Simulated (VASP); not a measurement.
Here is a VASP 6.6.1 calculation.

The input INCAR:

```
PREC = Accurate ; ENCUT = 520
EDIFF = 1E-6 ; ISMEAR = 0
SIGMA = 0.1 ; LREAL = False
LASPH = True ; NELM = 100
ALGO = Fast ; ISIF = 2
LWAVE = False ; LCHARG = False
GGA = PS ; NBANDS = 61
```

KPOINTS

```
Automatic mesh
0
Gamma
  4 4 4
```

The input POSCAR:

```
Zr3SnO8
1.0
    5.2507801402      0.0000000000      0.0000000000
    0.0000000000      5.0347922721      0.0000000000
    0.0000000000      0.0000000000      5.0628811603
Sn Zr O
1 3 8
Direct
    0.0330060000      0.2674791800      0.2414403500
    0.4669940000      0.2674791800      0.7414403500
    0.5330060000      0.7325208200      0.2414403500
    0.9669940000      0.7325208200      0.7414403500
    0.3678725500      0.0713546000      0.3792672600
    0.1321274500      0.0713546000      0.8792672600
    0.7339485200      0.4601169500      0.4922923900
    0.7660514800      0.4601169500      0.9922923900
    0.2660514800      0.5398830500      0.9922923900
    0.2339485200      0.5398830500      0.4922923900
    0.8678725500      0.9286454000      0.3792672600
    0.6321274500      0.9286454000      0.8792672600
```

Potentials or basis: VASP PAW PBE potentials, release 64 (Sn_d, Zr_sv, O).

Command:

```bash
$ cat potpaw_PBE.64/Sn_d/POTCAR potpaw_PBE.64/Zr_sv/POTCAR potpaw_PBE.64/O/POTCAR > POTCAR
$ mpirun -np 1 vasp_std > vasp.out
```

Task: What does it give for the band gap on the k mesh?

Result: 3.01 eV, direct.

Task: Predict the pressure.

Result: 1.6 GPa.

Forces on the atoms (eV/Å):
```
Sn   0.118 -0.215 -0.461
Zr   0.102 -0.082  0.157
Zr  -0.088  0.151  0.102
Zr   0.300  0.204  0.258
O   -0.122  0.144  0.074
O   -0.133 -0.068  0.020
O   -0.035  0.246 -0.107
O    0.189 -0.179  0.248
O   -0.133 -0.008 -0.060
O   -0.058 -0.108 -0.097
O   -0.063  0.154 -0.106
O   -0.075 -0.240 -0.027
```

Caveat: the PAW data sets were made with another functional, which shifts forces and pressure a little; spin-orbit coupling is left out, which moves the levels of the heavy elements. A k mesh can miss the band edges.

The PBEsol single point behind this (12 atoms in its input) took 26 min of wall time on one MPI rank of Intel Xeon Platinum 8559C (Emerald Rapids). The host was shared with other jobs, which can slow a run.
